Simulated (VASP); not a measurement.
# YCl (P1) in VASP: single point with PBE

Aim: the single point of YCl with PBE.

Program: VASP 6.6.1. These are calculated values, not measurements. Logs are shortened: lines on timing, memory, paths and dates and some standing lists are left out, and cuts for length are marked.

## (1) The cell of the first run

The typed cell holds 4 atoms: a = 3.864 Å, b = 3.851 Å, c = 9.703 Å, α = 102.24°, β = 91.31°, γ = 120.34°.

## (2) Single point, PBE

File INCAR:

```
  PREC = Accurate
  ENCUT = 400
  EDIFF = 1E-6
  ISMEAR = -1
  SIGMA = 0.05
  LREAL = False
  LASPH = True
  NELM = 120
  ALGO = Normal
  ISIF = 2
  LWAVE = False
  LCHARG = True
  GGA = PE
  LELF = True
  LVHAR = True
  NBANDS = 26
  GGA_COMPAT = False
```

File KPOINTS:

```
regular mesh
0
Gamma
  4 5 2
```

File POSCAR:

```
YCl
1.0
    3.8639760000     -0.0078220000     -0.0473560000
   -1.9387620000      3.3268980000     -0.0290330000
   -0.1112770000     -2.3641470000      9.4095710000
Cl Y
2 2
Direct
    0.4077580831      0.7542041142      0.1833188357
    0.5869056571      0.1838721936      0.8057545733
    0.2105276899      0.3852257039      0.6429269737
    0.7818615136      0.5638670967      0.3524000815
```

Potentials or basis: VASP PAW PBE potentials, release 64 (Cl, Y_sv).

Started as:

```sh
$ cat potpaw_PBE.64/Cl/POTCAR potpaw_PBE.64/Y_sv/POTCAR > POTCAR
$ mpirun -np 1 vasp_std > vasp.out
```

OUTCAR:

```text
PREC = Accurate
   ENCUT = 400
   EDIFF = 1E-6
   ISMEAR = -1
   LREAL = False
   LASPH = True
   NELM = 120
   ISIF = 2
   GGA = PE

 ion  position               nearest neighbor table
   1  0.408  0.754  0.183-   4 2.61   4 2.77   4 2.82
   2  0.587  0.184  0.806-   3 2.60   3 2.72   3 2.78
   3  0.211  0.385  0.643-   2 2.60   2 2.72   2 2.78   4 3.38   4 3.59   4 3.59
   4  0.782  0.564  0.352-   1 2.61   1 2.77   1 2.82   3 3.38   3 3.59   3 3.59

  LATTYP: Found a triclinic cell.
 ALAT       =     3.8642740978
 B/A-ratio  =     0.9964873115
 C/A-ratio  =     2.4728201959
 COS(alpha) =     0.0165999471
 COS(beta)  =     0.1776422032
 COS(gamma) =     0.5051005906

  Lattice vectors:

 A1 = (  -3.8639760000,   0.0078220000,   0.0473560000)
 A2 = (  -1.9387620000,   3.3268980000,  -0.0290330000)
 A3 = (  -1.8139370000,  -0.9549290000,  -9.3331820000)

Analysis of symmetry for initial positions (statically):
=====================================================================
 Subroutine PRICEL returns:
 Original cell was already a primitive cell.

 Routine SETGRP: Setting up the symmetry group for a
 triclinic supercell.

 Subroutine GETGRP returns: Found  1 space group operations
 (whereof  1 operations were pure point group operations)
 out of a pool of  2 trial point group operations.

The static configuration has the point symmetry C_1 .

Analysis of symmetry for dynamics (positions and initial velocities):
=====================================================================
 Subroutine PRICEL returns:
 Original cell was already a primitive cell.

 Routine SETGRP: Setting up the symmetry group for a
 triclinic supercell.

 Subroutine GETGRP returns: Found  1 space group operations
 (whereof  1 operations were pure point group operations)
 out of a pool of  2 trial point group operations.

The dynamic configuration has the point symmetry C_1 .

 Subroutine INISYM returns: Found  1 space group operations
 (whereof  1 operations are pure point group operations),
 and found     1 'primitive' translations

----------------------------------------------------------------------------------------

                                     Primitive cell

[... 85 lines left out ...]
   ISPIN  =      1    spin polarized calculation?
   LNONCOLLINEAR =      F non collinear calculations
   LSORBIT =      F    spin-orbit coupling
   LASPH  =      T    aspherical Exc in radial PAW
   ENCUT  =  400.0 eV  29.40 Ry    5.42 a.u.   6.30  6.28 15.82*2*pi/ulx,y,z
   NELM   =    120;   NELMIN=  2; NELMDL= -5     # of ELM steps
   EDIFF  = 0.1E-05   stopping-criterion for ELM
   LREAL  =      F    real-space projection
   EDIFFG = 0.1E-04   stopping-criterion for IOM
   NSW    =      0    number of steps for IOM
   IBRION =     -1    ionic relax: 0-MD 1-quasi-New 2-CG
   NFREE  =      0    steps in history (QN), initial steepest desc. (CG)
   ISIF   =      2    stress and relaxation
   ISYM   =      2    0-nonsym 1-usesym 2-fastsym
   POTIM  = 0.5000    time-step for ionic-motion
   TEBEG  =    0.0;   TEEND  =   0.0 temperature during run
   PSTRESS=    0.0 pullay stress
   NELECT =      36.0000    total number of electrons
   NUPDOWN=      -1.0000    fix difference up-down
   EMIN   =  10.00;   EMAX   =-10.00  energy-range for DOS
   EFERMI =   0.00;   METHOD = LEGACY
   ISMEAR =    -1;   SIGMA  =   0.05  broadening in eV -4-tet -1-fermi 0-gaus
   EFERMI_NEDOS =   21; number of points for ismear=-14 and -15
   IALGO  =     38    algorithm
   IMIX   =      4    mixing-type and parameters
     AMIX     =   0.40;   BMIX     =  1.00
     AMIX_MAG =   1.60;   BMIX_MAG =  1.00
  volume/ion in A,a.u.               =      30.08       202.99
  Fermi-wavevector in a.u.,A,eV,Ry     =   1.094961  2.069177 16.312573  1.198940
  Thomas-Fermi vector in A             =   2.231276
   LORBIT       =      0    0 simple, 1 ext, 2 COOP (PROOUT), +10 PAW based schemes
   GGA     = PE    functional components
   LHFCALC =     F    Hartree Fock is set to
   AEXX    =    0.0000 exact exchange contribution
   IVDW    =     0    specifies the selected vdW correction
   LEPSILON=     F    determine dielectric tensor
   LRPA    =     F    only Hartree local field effects (RPA)
 non-spin polarized calculation
  energy-cutoff  :      400.00
  volume of cell :      120.32
 maximum number of plane-waves:      2200
 NGX is ok and might be reduce to    28
   NGX = 13   NGY = 13   NGZ = 31

 number of electron      35.9999998 magnetization

 Free energy of the ion-electron system (eV)
  ---------------------------------------------------
  ext. energy  EPLUGINS =         0.00000000
  ---------------------------------------------------
  free energy    TOTEN  =       -22.24010832 eV

  energy without entropy =      -22.17125446  energy(sigma->0) =      -22.20568139

 E-fermi :   3.0755     XC(G=0):  -8.5475

 val. band max:        3.0682379364   @ k =   0.5000  -0.0000  -0.0000
 cond. band min:       3.0830943693   @ k =   0.0000   0.4000   0.5000
 fundamental gap:      0.0148564329
 Fermi energy:         3.0754902645

 k-point     1 :       0.0000    0.0000    0.0000
  band No.  band energies     occupation
      1     -39.9108      2.00000
      2     -39.8598      2.00000
      3     -20.1152      2.00000
      4     -19.8422      2.00000
      5     -19.8266      2.00000
      6     -19.8013      2.00000
[... 627 lines left out ...]
     25       7.0955      0.00000
     26       7.2082      0.00000

------------------------ aborting loop because EDIFF is reached ----------------------------------------

  FORCE on cell =-STRESS in cart. coord.  units (eV):
  Direction    XX          YY          ZZ          XY          YZ          ZX
  --------------------------------------------------------------------------------------
  -------------------------------------------------------------------------------------
  Total        0.6975654      0.8797700      3.2733446     -0.9867034      0.2834082      1.1654015
  in kB        9.2889113     11.7151830     43.5884719    -13.1391280      3.7739174     15.5187054
  external PRESSURE =      21.5308554 kB  Pullay stress =       0.0000000 kB

 VOLUME and BASIS-vectors are now :
 -----------------------------------------------------------------------------
  energy-cutoff  :      400.00
  volume of cell :      120.32
      direct lattice vectors                 reciprocal lattice vectors
     3.863976000 -0.007822000 -0.047356000     0.259612363  0.151649353  0.041171935
    -1.938762000  3.326898000 -0.029033000     0.001542231  0.302141673  0.075931086
    -0.111277000 -2.364147000  9.409571000     0.001311322  0.001695464  0.106716262

 POSITION                                       TOTAL-FORCE (eV/Angst)
 -----------------------------------------------------------------------------------
      0.09295      2.07258      1.68375        -0.382009      0.143550     -0.542719
      1.82164     -1.29779      7.54867         0.322820     -0.080963      0.783481
     -0.00493     -0.24001      6.02851        -0.295227      0.308038     -0.358855
      1.88868      1.03669      3.26254         0.354417     -0.370625      0.118093
 -----------------------------------------------------------------------------------
    total drift:                                0.000037      0.000069     -0.000255

  FREE ENERGIE OF THE ION-ELECTRON SYSTEM (eV)
  ---------------------------------------------------
  free  energy   TOTEN  =       -22.2401083159 eV

  energy  without entropy=      -22.1712544636  energy(sigma->0) =      -22.20568139
```

OSZICAR:

```text
N       E                     dE             d eps       ncg     rms          rms(c)
DAV:   1     0.198236285554E+03    0.19824E+03   -0.15266E+04  1168   0.106E+03
DAV:   2    -0.347666493124E+01   -0.20171E+03   -0.19553E+03  1368   0.269E+02
DAV:   3    -0.221128048004E+02   -0.18636E+02   -0.18454E+02  1884   0.637E+01
DAV:   4    -0.232819496972E+02   -0.11691E+01   -0.11666E+01  1832   0.144E+01
DAV:   5    -0.233094256329E+02   -0.27476E-01   -0.27470E-01  1696   0.203E+00    0.426E+01
DAV:   6    -0.224206291442E+02    0.88880E+00   -0.15678E+00  1368   0.638E+00    0.273E+01
DAV:   7    -0.222857140313E+02    0.13492E+00   -0.22889E+00  1204   0.691E+00    0.336E+00
DAV:   8    -0.222564371337E+02    0.29277E-01   -0.70371E-01  1442   0.351E+00    0.226E+00
DAV:   9    -0.222405118441E+02    0.15925E-01   -0.22629E-01  1582   0.137E+00    0.737E-01
DAV:  10    -0.222398913890E+02    0.62046E-03   -0.15783E-02  1466   0.543E-01    0.317E-01
DAV:  11    -0.222399923471E+02   -0.10096E-03   -0.22827E-03  1450   0.246E-01    0.126E-01
DAV:  12    -0.222400693017E+02   -0.76955E-04   -0.59244E-04  1758   0.114E-01    0.664E-02
DAV:  13    -0.222400925158E+02   -0.23214E-04   -0.74755E-05  1554   0.466E-02    0.232E-02
DAV:  14    -0.222401064889E+02   -0.13973E-04   -0.28676E-05  1236   0.259E-02    0.139E-02
DAV:  15    -0.222401079103E+02   -0.14214E-05   -0.25547E-06  1380   0.797E-03    0.741E-03
DAV:  16    -0.222401083159E+02   -0.40560E-06   -0.10582E-06  1032   0.594E-03
   1 F= -.22240108E+02 E0= -.22205681E+02  d E =-.688539E-01
```

Wall time 1.8 min (1 thread of Intel Xeon 8481C, shared host); peak memory 0.23 GiB.

What came out:

| Item | Value |
| --- | --- |
| Free energy | -22.2401 eV |
| Pressure | 2.2 GPa |
| Largest force | 0.851 eV/Å |
| Band gap on the k mesh | zero (bands 18 and 19 overlap by 0.45 eV) |

Forces in eV/Å, atoms in the order of the input:
```
Cl  -0.382  0.144 -0.543
Cl   0.323 -0.081  0.783
Y   -0.295  0.308 -0.359
Y    0.354 -0.371  0.118
```

Levels at points of the mesh, in eV from the Fermi level:
```tsv
k point	band 15	band 16	band 17	band 18	band 19	band 20	band 21	band 22
(0.00, 0.00, 0.00)	-4.93	-4.78	-1.93	0.26	1.41	1.74	1.98	2.10
(0.50, 0.00, 0.00)	-5.16	-5.12	-0.45	-0.12	-0.01	1.10	2.44	3.76
(0.00, 0.00, 0.50)	-4.94	-4.78	-1.71	0.01	1.40	1.71	1.93	2.12
(0.50, 0.00, 0.50)	-5.18	-5.11	-0.48	-0.09	-0.06	1.19	2.42	4.00
```

Caveat: the k points lie up to 0.43 Å⁻¹ apart.
